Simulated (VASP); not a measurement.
Computed with PBE GGA with D3 dispersion (zero damping), VASP's PBE PAW potentials (set 64) (plane waves; VASP).

VASP ran on this input.

**INCAR**
```
# general
SYSTEM   =  GaSb
PREC     =  Accurate
ENCUT    =  520
LREAL    =  .False.
LASPH    =  .True.

# electronic loop
EDIFF    =  1E-7   # SCF stop (eV)
NELM     =  100   # most electronic steps
ALGO     =  Normal   # blocked Davidson
LMAXMIX  =  4   # l cut-off of mixed one-centre charges

# smearing
ISMEAR   =  -5   # tetrahedra, Bloechl

# functional
GGA      =  PE   # PBE
IVDW     =  11   # D3, zero damping

# ions
ISIF     =  2

# output
LWAVE    =  .False.
LCHARG   =  .True.
LORBIT   =  11   # lm-projected
NEDOS    =  601
```

File KPOINTS:
```
Automatic mesh
0
Gamma
 12 12 12
```

**POSCAR**
```
GaSb
1
    0.0000000000     3.0867915311     3.0867915311
    3.0867915311     0.0000000000     3.0867915311
    3.0867915311     3.0867915311     0.0000000000
Ga Sb
1 1
Direct
  0.0000000000   0.0000000000   0.0000000000
  0.2500000000   0.2500000000   0.2500000000
```

POTCAR, in this order: Ga_d Sb (PBE.64 set). Program: vasp_std.

Output

**OSZICAR**
```
       N       E                     dE             d eps       ncg     rms          rms(c)
DAV:   1     0.779888890919E+02    0.77989E+02   -0.87645E+03  1880   0.169E+03
DAV:   2    -0.155180731009E+01   -0.79541E+02   -0.77635E+02  2007   0.315E+02
DAV:   3    -0.731462675391E+01   -0.57628E+01   -0.57376E+01  2332   0.731E+01
DAV:   4    -0.741681265787E+01   -0.10219E+00   -0.10215E+00  2158   0.108E+01
DAV:   5    -0.741953875927E+01   -0.27261E-02   -0.27261E-02  2396   0.156E+00    0.308E+00
DAV:   6    -0.737921463651E+01    0.40324E-01   -0.71046E-02  2613   0.468E+00    0.185E+00
DAV:   7    -0.736778416575E+01    0.11430E-01   -0.40515E-02  2167   0.190E+00    0.336E-01
DAV:   8    -0.736870240080E+01   -0.91824E-03   -0.47120E-03  2287   0.955E-01    0.709E-02
DAV:   9    -0.736917968347E+01   -0.47728E-03   -0.72095E-04  2073   0.239E-01    0.338E-02
DAV:  10    -0.736922199030E+01   -0.42307E-04   -0.54649E-05  2262   0.519E-02    0.993E-03
DAV:  11    -0.736924064616E+01   -0.18656E-04   -0.30829E-05  1962   0.476E-02    0.359E-03
DAV:  12    -0.736924164319E+01   -0.99703E-06   -0.14906E-06  2262   0.101E-02    0.602E-04
DAV:  13    -0.736924155035E+01    0.92841E-07   -0.63253E-08  1471   0.221E-03
   1 F= -.78102069E+01 E0= -.78102069E+01  d E =0.000000E+00
```

**OUTCAR**
```
------------------------ aborting loop because EDIFF is reached ----------------------------------------
 Edisp (eV)   -0.44097
  FORCE on cell =-STRESS in cart. coord.  units (eV):
  Direction    XX          YY          ZZ          XY          YZ          ZX
  --------------------------------------------------------------------------------------
  Total      -0.01802    -0.01802    -0.01802     0.00000    -0.00000     0.00000
  in kB      -0.49094    -0.49094    -0.49094     0.00000    -0.00000     0.00000
  external pressure =       -0.49 kB  Pullay stress =        0.00 kB
  volume of cell :       58.82
      direct lattice vectors                 reciprocal lattice vectors
     0.000000000  3.086791531  3.086791531    -0.161980488  0.161980488  0.161980488
     3.086791531  0.000000000  3.086791531     0.161980488 -0.161980488  0.161980488
     3.086791531  3.086791531  0.000000000     0.161980488  0.161980488 -0.161980488
  FREE ENERGIE OF THE ION-ELECTRON SYSTEM (eV)
  ---------------------------------------------------
  free  energy   TOTEN  =        -7.8102068864 eV

  energy  without entropy=       -7.8102068864  energy(sigma->0) =       -7.81020689

 total charge

# of ion       s       p       d       tot
------------------------------------------
    1        0.911   0.740   9.960  11.610
    2        1.132   1.323   0.026   2.481
--------------------------------------------------
tot          2.043   2.063   9.986  14.091
```
(Selected blocks of OUTCAR.)

GaSb is a semiconductor, but this PBE run finds no gap on its k-mesh and so treats it as a metal. For a metal the tetrahedron method with Blöchl corrections gives inexact stress and forces.

The compound is GaSb in the zinc blende structure. It was relaxed first.
